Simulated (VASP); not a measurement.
A cell of Li₂S (antifluorite) near equilibrium:

```
Li2S
1.0
    0.00000     2.82722     2.82722
    2.82722     0.00000     2.82722
    2.82722     2.82722     0.00000
Li S
2 1
Direct
  0.25000   0.25000   0.25000
  0.75000   0.75000   0.75000
  0.00000   0.00000   0.00000
```

Computed with PBEsol GGA, VASP's PBE PAW potentials (set 64) (plane waves; VASP).

| run | ΔE (meV/atom) | σxx | σyy | σzz | largest shear component, with its sign (GPa) | largest force (eV/Å) | gap (eV) |
|---|---|---|---|---|---|---|---|
| as it is | 0.0 | -0.02 | -0.02 | -0.02 | 0.00 | 0.000 | 3.20 |
| after one change | 13.9 | -3.68 | -3.68 | -1.30 | 0.00 | 0.000 | 3.08 |
Stress is in GPa, positive when the cell is compressed; gaps are those on the k-mesh, and 0.00 means metallic.

Question: Name the change that produced these shifts.
(A) biaxial strain of +4.0 % in the xy plane
(B) isotropic strain of +2.0 %
(C) isotropic strain of -0.5 %
(D) biaxial strain of -0.5 % in the xz plane

Answer: A, biaxial strain of +4.0 % in the xy plane

The compound is Li2S in the antifluorite structure.
